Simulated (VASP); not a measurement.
Here is the system:

```yaml
crystal:
  lattice:
    - [1.37464, -2.38094, 0.00000]
    - [1.37464, 2.38094, 0.00000]
    - [0.00000, 0.00000, 4.44801]
  atoms:
    - { symbol: Re, position: [0.33333, 0.66667, 0.25000] }
    - { symbol: Re, position: [0.66667, 0.33333, 0.75000] }
```

Calculation: PBEsol GGA, VASP's PBE PAW potentials (set 64) (plane waves; VASP 6.6.1). Numerical set-up: 480 eV cut-off, 18×18×10 Γ-centred mesh, first-order Methfessel-Paxton smearing of 0.10 eV, potentials Re.

Each row applies one change to this cell, which was relaxed at other settings and keeps the small stress of the first row; at a fixed cut-off the stress holds a Pulay part, so it need not integrate to ΔE exactly. Stress is in GPa, positive when the cell is compressed.

```json
[
 {"change": "none", "ΔE (meV/atom)": "0.0", "σxx": "0.10", "σyy": "0.10", "σzz": "-0.50", "largest shear component, with its sign (GPa)": "0.00", "largest force (eV/Å)": "0.000"},
 {"change": "isotropic strain of +0.5 %", "ΔE (meV/atom)": "4.1", "σxx": "-5.69", "σyy": "-5.69", "σzz": "-6.31", "largest shear component, with its sign (GPa)": "0.00", "largest force (eV/Å)": "0.000"},
 {"change": "isotropic strain of -0.5 %", "ΔE (meV/atom)": "4.1", "σxx": "6.32", "σyy": "6.32", "σzz": "5.72", "largest shear component, with its sign (GPa)": "0.00", "largest force (eV/Å)": "0.000"},
 {"change": "isotropic strain of +1.0 %", "ΔE (meV/atom)": "15.9", "σxx": "-11.06", "σyy": "-11.06", "σzz": "-11.70", "largest shear component, with its sign (GPa)": "0.00", "largest force (eV/Å)": "0.000"},
 {"change": "isotropic strain of -1.0 %", "ΔE (meV/atom)": "16.9", "σxx": "13.01", "σyy": "13.01", "σzz": "12.38", "largest shear component, with its sign (GPa)": "0.00", "largest force (eV/Å)": "0.000"},
 {"change": "isotropic strain of +1.5 %", "ΔE (meV/atom)": "35.1", "σxx": "-16.05", "σyy": "-16.05", "σzz": "-16.73", "largest shear component, with its sign (GPa)": "0.00", "largest force (eV/Å)": "0.000"},
 {"change": "isotropic strain of -1.5 %", "ΔE (meV/atom)": "38.7", "σxx": "20.19", "σyy": "20.19", "σzz": "19.52", "largest shear component, with its sign (GPa)": "0.00", "largest force (eV/Å)": "0.000"},
 {"change": "isotropic strain of +2.0 %", "ΔE (meV/atom)": "61.3", "σxx": "-20.66", "σyy": "-20.66", "σzz": "-21.39", "largest shear component, with its sign (GPa)": "0.00", "largest force (eV/Å)": "0.000"},
 {"change": "isotropic strain of -2.0 %", "ΔE (meV/atom)": "70.0", "σxx": "27.90", "σyy": "27.90", "σzz": "27.16", "largest shear component, with its sign (GPa)": "0.00", "largest force (eV/Å)": "0.000"},
 {"change": "isotropic strain of +2.5 %", "ΔE (meV/atom)": "94.0", "σxx": "-24.93", "σyy": "-24.93", "σzz": "-25.70", "largest shear component, with its sign (GPa)": "0.00", "largest force (eV/Å)": "0.000"},
 {"change": "isotropic strain of -2.5 %", "ΔE (meV/atom)": "111.4", "σxx": "36.15", "σyy": "36.15", "σzz": "35.32", "largest shear component, with its sign (GPa)": "0.00", "largest force (eV/Å)": "0.000"},
 {"change": "isotropic strain of +3.0 %", "ΔE (meV/atom)": "133.1", "σxx": "-28.87", "σyy": "-28.87", "σzz": "-29.68", "largest shear component, with its sign (GPa)": "0.00", "largest force (eV/Å)": "0.000"},
 {"change": "isotropic strain of -3.0 %", "ΔE (meV/atom)": "163.3", "σxx": "44.97", "σyy": "44.97", "σzz": "44.06", "largest shear component, with its sign (GPa)": "0.00", "largest force (eV/Å)": "0.000"}
]
```

Failed runs are left out, and for metals the shear rows, which the mesh's noise covers.

The compound is Re in the hcp structure.
